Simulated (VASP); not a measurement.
OSZICAR of a VASP run on MoPt$_{7}$Te$_{2}$:

### OSZICAR
```
       N       E                     dE             d eps       ncg     rms          rms(c)
DAV:   1    -0.235241265889E+03   -0.23524E+03   -0.72873E-02  2957   0.143E+00    0.249E+00
DAV:   2    -0.263189458048E+03   -0.27948E+02   -0.17614E+01  2967   0.242E+01    0.487E+01
DAV:   3    -0.235358935677E+03    0.27831E+02   -0.33006E+01  3197   0.233E+01    0.333E+00
DAV:   4    -0.235213952375E+03    0.14498E+00   -0.12772E+00  2136   0.298E+00    0.200E+00
DAV:   5    -0.235216302795E+03   -0.23504E-02   -0.20653E-01  2056   0.143E+00    0.150E+00
DAV:   6    -0.235202911355E+03    0.13391E-01   -0.44001E-02  1968   0.865E-01    0.117E+00
DAV:   7    -0.235189146151E+03    0.13765E-01   -0.10189E-02  1968   0.426E-01    0.626E-01
DAV:   8    -0.235180932973E+03    0.82132E-02   -0.28513E-03  2272   0.254E-01    0.461E-01
DAV:   9    -0.235179237127E+03    0.16958E-02   -0.10679E-03  1960   0.842E-02    0.433E-01
DAV:  10    -0.235178689943E+03    0.54718E-03   -0.12035E-04  2120   0.362E-02    0.412E-01
DAV:  11    -0.235177389468E+03    0.13005E-02   -0.11077E-04  2352   0.535E-02    0.377E-01
DAV:  12    -0.235173256745E+03    0.41327E-02   -0.11143E-03  2592   0.193E-01    0.314E-01
DAV:  13    -0.235170703173E+03    0.25536E-02   -0.34499E-03  2320   0.325E-01    0.428E-01
DAV:  14    -0.235171019014E+03   -0.31584E-03   -0.13662E-03  1968   0.149E-01    0.182E-01
DAV:  15    -0.235171039709E+03   -0.20695E-04   -0.21586E-04  2136   0.387E-02    0.146E-01
DAV:  16    -0.235170756966E+03    0.28274E-03   -0.53110E-04  2680   0.141E-01    0.173E-01
DAV:  17    -0.235170725360E+03    0.31606E-04   -0.12453E-04  1920   0.423E-02    0.768E-02
DAV:  18    -0.235170736699E+03   -0.11338E-04   -0.28754E-05  2256   0.236E-02    0.576E-02
DAV:  19    -0.235170733785E+03    0.29142E-05   -0.98109E-06  1808   0.850E-03    0.511E-02
DAV:  20    -0.235170735653E+03   -0.18681E-05   -0.43293E-07  1024   0.245E-03    0.484E-02
DAV:  21    -0.235170736513E+03   -0.86063E-06   -0.21248E-07   928   0.135E-03
   1 F= -.26038720E+03 E0= -.26038508E+03  d E =-.635022E-02
```

Problem. Which electronic solver shows in the log?

Solution. It is blocked Davidson (ALGO = Normal, or the opening steps of other solvers). The INCAR had ALGO = Normal.

Problem. Can the final energy be trusted as converged?

Solution. The calculation finished and met its thresholds. It stopped with EDIFF = 1E-6, NELM = 100 (PBE GGA with D3 dispersion (Becke-Johnson damping), plane waves, VASP's PBE PAW potentials (set 64)). This holds for the electronic steps only: it is a single-point run with the atoms held fixed, and forces of up to 0.11 eV/Å remain, so the geometry is not fully relaxed.

The cell is a layer of 2H-MoTe$_{2}$ on a Pt slab, with the Pt strained in the plane to share one lattice.
